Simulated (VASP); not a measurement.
# Cd4SeS3 (P3m1) in VASP: single point with PBEsol

Aim: the single point of Cd4SeS3 with PBEsol.

All numbers are computed with VASP 6.6.1; they aren't measurements. Logs are shortened: lines on timing, memory, paths and dates and some standing lists are left out, and cuts for length are marked.

## 1. The structure

The structure is trigonal, space group P3m1 (No. 156). The conventional cell has a = 4.180 Å, b = 4.180 Å, c = 13.585 Å, α = 90.00°, β = 90.00°, γ = 120.00°. Around Cd (site symmetry 3m) lie 1 S at 2.55 Å and 3 Se at 2.56 Å. Cd (site symmetry 3m) has 4 S at 2.55 to 2.56 Å as nearest neighbours. Around Cd (site symmetry 3m) lie 4 S at 2.55 to 2.56 Å. Cd (site symmetry 3m) has 1 Se at 2.55 Å and 3 S at 2.56 Å as nearest neighbours. S (site symmetry 3m) has 4 Cd at 2.55 to 2.56 Å as nearest neighbours. S (site symmetry 3m) is surrounded by 4 Cd at 2.55 to 2.56 Å. Around S (site symmetry 3m) lie 4 Cd at 2.55 to 2.56 Å. Around Se (site symmetry 3m) lie 4 Cd at 2.55 to 2.56 Å.

The cell was built by a generator and needn't be a form met in nature.

## 2. Single point, PBEsol

Input file INCAR:

```
SYSTEM = Cd4SeS3
ALGO = Normal
EDIFF = 1E-6
ENCUT = 520
GGA = PS
ISIF = 2
ISMEAR = 0
LASPH = .TRUE.
LCHARG = .FALSE.
LREAL = .FALSE.
LWAVE = .FALSE.
NBANDS = 46
NELM = 60
PREC = Accurate
SIGMA = 0.1
```

Input file KPOINTS:

```
k-points
0
G
  6 6 2
  0 0 0
```

Input file POSCAR:

```
Cd4SeS3
1.0
    4.1800000000      0.0000000000      0.0000000000
   -2.0900000000      3.6199900000      0.0000000000
    0.0000000000      0.0000000000     13.5850000000
Cd S Se
4 3 1
Direct
    0.3333330000      0.6666670000      0.0000000000
    0.6666670000      0.3333330000      0.2500000000
    0.3333330000      0.6666670000      0.5000000000
    0.6666670000      0.3333330000      0.7500000000
    0.3333330000      0.6666670000      0.1875000000
    0.6666670000      0.3333330000      0.4375000000
    0.3333330000      0.6666670000      0.6875000000
    0.6666670000      0.3333330000      0.9375000000
```

Potentials or basis: VASP PAW PBE potentials, release 64 (Cd, S, Se).

Launch:

```console
$ cat potpaw_PBE.64/Cd/POTCAR potpaw_PBE.64/S/POTCAR potpaw_PBE.64/Se/POTCAR > POTCAR
$ mpirun -np 1 vasp_std > vasp.out
```

OUTCAR:

```text
SYSTEM = Cd4SeS3
   EDIFF = 1E-6
   ENCUT = 520
   GGA = PS
   ISIF = 2
   ISMEAR = 0
   LASPH = .TRUE.
   LREAL = .FALSE.
   NELM = 60
   PREC = Accurate

 ion  position               nearest neighbor table
   1  0.333  0.667  0.000-   5 2.55   8 2.56   8 2.56   8 2.56
   2  0.667  0.333  0.250-   6 2.55   5 2.56   5 2.56   5 2.56
   3  0.333  0.667  0.500-   7 2.55   6 2.56   6 2.56   6 2.56
   4  0.667  0.333  0.750-   8 2.55   7 2.56   7 2.56   7 2.56
   5  0.333  0.667  0.188-   1 2.55   2 2.56   2 2.56   2 2.56
   6  0.667  0.333  0.438-   2 2.55   3 2.56   3 2.56   3 2.56
   7  0.333  0.667  0.688-   3 2.55   4 2.56   4 2.56   4 2.56
   8  0.667  0.333  0.938-   4 2.55   1 2.56   1 2.56   1 2.56

  LATTYP: Found a hexagonal cell.
 ALAT       =     4.1800000000
 C/A-ratio  =     3.2500000000

  Lattice vectors:

 A1 = (   4.1800000000,   0.0000000000,   0.0000000000)
 A2 = (  -2.0900000000,   3.6199900000,   0.0000000000)
 A3 = (   0.0000000000,   0.0000000000,  13.5850000000)

Analysis of symmetry for initial positions (statically):
=====================================================================
 Subroutine PRICEL returns:
 Original cell was already a primitive cell.

 Routine SETGRP: Setting up the symmetry group for a
 hexagonal supercell.

 Subroutine GETGRP returns: Found  6 space group operations
 (whereof  6 operations were pure point group operations)
 out of a pool of 24 trial point group operations.

The static configuration has the point symmetry C_3v.

Analysis of symmetry for dynamics (positions and initial velocities):
=====================================================================
 Subroutine PRICEL returns:
 Original cell was already a primitive cell.

 Routine SETGRP: Setting up the symmetry group for a
 hexagonal supercell.

 Subroutine GETGRP returns: Found  6 space group operations
 (whereof  6 operations were pure point group operations)
 out of a pool of 24 trial point group operations.

The dynamic configuration has the point symmetry C_3v.

 Subroutine INISYM returns: Found  6 space group operations
 (whereof  6 operations are pure point group operations),
 and found     1 'primitive' translations

----------------------------------------------------------------------------------------

                                     Primitive cell

  volume of cell :     205.5622

  direct lattice vectors                    reciprocal lattice vectors
     4.180000000  0.000000000  0.000000000     0.239234450  0.138121929  0.000000000
    -2.090000000  3.619990000  0.000000000     0.000000000  0.276243857  0.000000000
     0.000000000  0.000000000 13.585000000     0.000000000  0.000000000  0.073610600

  length of vectors
     4.180000000  4.180003301 13.585000000     0.276244075  0.276243857  0.073610600

  position of ions in fractional coordinates (direct lattice)
     0.333333000  0.666667000  0.000000000
     0.666667000  0.333333000  0.250000000
     0.333333000  0.666667000  0.500000000
     0.666667000  0.333333000  0.750000000
     0.333333000  0.666667000  0.187500000
     0.666667000  0.333333000  0.437500000
     0.333333000  0.666667000  0.687500000
     0.666667000  0.333333000  0.937500000

  ion indices of the primitive-cell ions
   primitive index   ion index
                 1           1
                 2           2
                 3           3
                 4           4
                 5           5
                 6           6
                 7           7
                 8           8

----------------------------------------------------------------------------------------

 KPOINTS: k-points

Automatic generation of k-mesh.
 Grid dimensions read from file:
 generate k-points for:    6    6    2

 Generating k-lattice:

  Cartesian coordinates                     Fractional coordinates (reciprocal lattice)
     0.039872408  0.023020321  0.000000000     0.166666667  0.000000000  0.000000000
     0.000000000  0.046040643  0.000000000     0.000000000  0.166666667  0.000000000
     0.000000000  0.000000000  0.036805300     0.000000000  0.000000000  0.500000000

  Length of vectors
     0.046040679  0.046040643  0.036805300

  Shift w.r.t. Gamma in fractional coordinates (k-lattice)
     0.000000000  0.000000000  0.000000000

 Subroutine IBZKPT returns following result:
 ===========================================

 Found     14 irreducible k-points:

 Following reciprocal coordinates:
            Coordinates               Weight
  0.000000  0.000000  0.000000      1.000000
  0.166667 -0.000000  0.000000      6.000000
  0.333333  0.000000  0.000000      6.000000
  0.500000 -0.000000  0.000000      3.000000
  0.166667  0.166667  0.000000      6.000000
  0.333333  0.166667  0.000000     12.000000
  0.333333  0.333333  0.000000      2.000000
  0.000000  0.000000  0.500000      1.000000
  0.166667 -0.000000  0.500000      6.000000
  0.333333  0.000000  0.500000      6.000000
  0.500000 -0.000000  0.500000      3.000000
  0.166667  0.166667  0.500000      6.000000
  0.333333  0.166667  0.500000     12.000000
  0.333333  0.333333  0.500000      2.000000
   k-points           NKPTS =     14   k-points in BZ     NKDIM =     14   number of bands    NBANDS=     46
   number of dos      NEDOS =    301   number of ions     NIONS =      8
   total plane-waves  NPLWV = 110592
   dimension x,y,z NGX =    32 NGY =   32 NGZ =  108
   dimension x,y,z NGXF=    64 NGYF=   64 NGZF=  216
   ions per type =               4   3   1
   NGX,Y,Z   is equivalent  to a cutoff of  12.73, 12.73, 13.22 a.u.
   NGXF,Y,Z  is equivalent  to a cutoff of  25.45, 25.45, 26.43 a.u.
 SYSTEM =  Cd4SeS3
   PREC   = accura    normal or accurate (medium, high low for compatibility)
   ISTART =      0    job   : 0-new  1-cont  2-samecut
   ICHARG =      2    charge: 1-file 2-atom 10-const
   ISPIN  =      1    spin polarized calculation?
   LNONCOLLINEAR =      F non collinear calculations
   LSORBIT =      F    spin-orbit coupling
   LASPH  =      T    aspherical Exc in radial PAW
   ENCUT  =  520.0 eV  38.22 Ry    6.18 a.u.   7.77  7.77 25.26*2*pi/ulx,y,z
   NELM   =     60;   NELMIN=  2; NELMDL= -5     # of ELM steps
   EDIFF  = 0.1E-05   stopping-criterion for ELM
   LREAL  =      F    real-space projection
   EDIFFG = 0.1E-04   stopping-criterion for IOM
   NSW    =      0    number of steps for IOM
   IBRION =     -1    ionic relax: 0-MD 1-quasi-New 2-CG
   NFREE  =      0    steps in history (QN), initial steepest desc. (CG)
   ISIF   =      2    stress and relaxation
   ISYM   =      2    0-nonsym 1-usesym 2-fastsym
   POTIM  = 0.5000    time-step for ionic-motion
   TEBEG  =    0.0;   TEEND  =   0.0 temperature during run
   PSTRESS=    0.0 pullay stress
   NELECT =      72.0000    total number of electrons
   NUPDOWN=      -1.0000    fix difference up-down
   EMIN   =  10.00;   EMAX   =-10.00  energy-range for DOS
   EFERMI =   0.00;   METHOD = LEGACY
   ISMEAR =     0;   SIGMA  =   0.10  broadening in eV -4-tet -1-fermi 0-gaus
   EFERMI_NEDOS =   21; number of points for ismear=-14 and -15
   IALGO  =     38    algorithm
   IMIX   =      4    mixing-type and parameters
     AMIX     =   0.40;   BMIX     =  1.00
     AMIX_MAG =   1.60;   BMIX_MAG =  1.00
  volume/ion in A,a.u.               =      25.70       173.40
  Fermi-wavevector in a.u.,A,eV,Ry     =   1.153997  2.180738 18.118992  1.331708
  Thomas-Fermi vector in A             =   2.290637
   LORBIT       =      0    0 simple, 1 ext, 2 COOP (PROOUT), +10 PAW based schemes
   GGA     = PS    functional components
   LHFCALC =     F    Hartree Fock is set to
   AEXX    =    0.0000 exact exchange contribution
   IVDW    =     0    specifies the selected vdW correction
   LEPSILON=     F    determine dielectric tensor
   LRPA    =     F    only Hartree local field effects (RPA)
 non-spin polarized calculation
 Gauss-broadening in eV      SIGMA  =   0.10
  energy-cutoff  :      520.00
  volume of cell :      205.56
 maximum number of plane-waves:      5568
 NGX is ok and might be reduce to    32
   NGX = 15   NGY = 15   NGZ = 51

 number of electron      72.0000009 magnetization

 Free energy of the ion-electron system (eV)
  ---------------------------------------------------
  ext. energy  EPLUGINS =         0.00000000
  ---------------------------------------------------
  free energy    TOTEN  =       -26.50365894 eV

  energy without entropy =      -26.50365894  energy(sigma->0) =      -26.50365894

 E-fermi :   1.5813     XC(G=0):  -9.2824

 val. band max:        1.1169664115   @ k =   0.0000   0.0000   0.0000
 cond. band min:       2.0206898033   @ k =   0.0000   0.0000   0.0000
 fundamental gap:      0.9037233918
 Fermi energy:         1.5813299218

 k-point     1 :       0.0000    0.0000    0.0000
  band No.  band energies     occupation
      1     -11.6543      2.00000
      2     -11.0873      2.00000
      3     -10.9710      2.00000
      4     -10.8022      2.00000
      5      -6.8280      2.00000
      6      -6.8280      2.00000
[... 38 lines left out ...]
     45       7.6400      0.00000
     46       7.6637      0.00000

 k-point     2 :       0.1667   -0.0000    0.0000
  band No.  band energies     occupation
      1     -11.5713      2.00000
      2     -11.0092      2.00000
      3     -10.9046      2.00000
      4     -10.7592      2.00000
      5      -6.7820      2.00000
      6      -6.7750      2.00000
[... 38 lines left out ...]
     45       7.6607      0.00000
     46       7.8551      0.00000

 k-point     3 :       0.3333    0.0000    0.0000
  band No.  band energies     occupation
      1     -11.4021      2.00000
      2     -10.8431      2.00000
      3     -10.7716      2.00000
      4     -10.6821      2.00000
      5      -6.7025      2.00000
      6      -6.6991      2.00000
[... 38 lines left out ...]
     45       7.9069      0.00000
     46       8.2799      0.00000

 k-point     4 :       0.5000   -0.0000    0.0000
  band No.  band energies     occupation
      1     -11.3164      2.00000
      2     -10.7482      2.00000
      3     -10.7053      2.00000
      4     -10.6554      2.00000
      5      -6.6922      2.00000
      6      -6.6666      2.00000
[... 430 lines left out ...]
     45       7.5713      0.00000
     46       7.6292      0.00000

 k-point    13 :       0.3333    0.1667    0.5000
  band No.  band energies     occupation
      1     -11.3175      2.00000
      2     -10.7496      2.00000
      3     -10.7074      2.00000
      4     -10.6549      2.00000
      5      -6.6902      2.00000
      6      -6.6426      2.00000
[... 38 lines left out ...]
     45       7.5063      0.00000
     46       7.5896      0.00000

 k-point    14 :       0.3333    0.3333    0.5000
  band No.  band energies     occupation
      1     -11.2762      2.00000
      2     -10.6810      2.00000
      3     -10.6788      2.00000
      4     -10.6619      2.00000
      5      -6.6886      2.00000
      6      -6.5905      2.00000
[... 38 lines left out ...]
     45       7.6772      0.00000
     46       7.7296      0.00000

------------------------ aborting loop because EDIFF is reached ----------------------------------------

  FORCE on cell =-STRESS in cart. coord.  units (eV):
  Direction    XX          YY          ZZ          XY          YZ          ZX
  --------------------------------------------------------------------------------------
  -------------------------------------------------------------------------------------
  Total        0.0347733      0.0347733      0.6395645      0.0000000     -0.0000000      0.0000000
  in kB        0.2710271      0.2710277      4.9848448      0.0000000     -0.0000000      0.0000000
  external PRESSURE =       1.8422999 kB  Pullay stress =       0.0000000 kB

 VOLUME and BASIS-vectors are now :
 -----------------------------------------------------------------------------
  energy-cutoff  :      520.00
  volume of cell :      205.56
      direct lattice vectors                 reciprocal lattice vectors
     4.180000000  0.000000000  0.000000000     0.239234450  0.138121929  0.000000000
    -2.090000000  3.619990000  0.000000000     0.000000000  0.276243857  0.000000000
     0.000000000  0.000000000 13.585000000     0.000000000  0.000000000  0.073610600

 POSITION                                       TOTAL-FORCE (eV/Angst)
 -----------------------------------------------------------------------------------
     -0.00000      2.41333      0.00000        -0.000000      0.000000      0.535483
      2.09000      1.20666      3.39625        -0.000000      0.000000     -0.034655
     -0.00000      2.41333      6.79250        -0.000000      0.000000     -0.056607
      2.09000      1.20666     10.18875        -0.000000     -0.000000     -0.676525
     -0.00000      2.41333      2.54719         0.000000     -0.000000      0.113222
      2.09000      1.20666      5.94344        -0.000000     -0.000000      0.053014
     -0.00000      2.41333      9.33969         0.000000      0.000000     -0.024537
      2.09000      1.20666     12.73594        -0.000000      0.000000      0.090606
 -----------------------------------------------------------------------------------
    total drift:                                0.000379     -0.000200     -0.000285

  FREE ENERGIE OF THE ION-ELECTRON SYSTEM (eV)
  ---------------------------------------------------
  free  energy   TOTEN  =       -26.5036589358 eV

  energy  without entropy=      -26.5036589358  energy(sigma->0) =      -26.50365894
```

It took 59 s on 1 thread of Intel Xeon 6975P-C (Granite Rapids), shared host; peak memory 0.38 GiB.

What came out:

```
Free energy            : -26.5037 eV
Pressure               : 0.2 GPa
Largest force          : 0.677 eV/Å
Band gap on the k mesh : 0.90 eV, direct
```

Forces in eV/Å, atoms in the order of the input:
```
Cd   0.000  0.000  0.535
Cd   0.000  0.000 -0.035
Cd   0.000  0.000 -0.057
Cd   0.000  0.000 -0.677
S    0.000  0.000  0.113
S    0.000  0.000  0.053
S    0.000  0.000 -0.025
Se   0.000  0.000  0.091
```

Stress tensor (GPa, compression positive):
```
0.03 0.00 0.00
0.00 0.03 0.00
0.00 0.00 0.50
```

Caveat: the PAW data sets were made with another functional, which shifts forces and pressure a little.
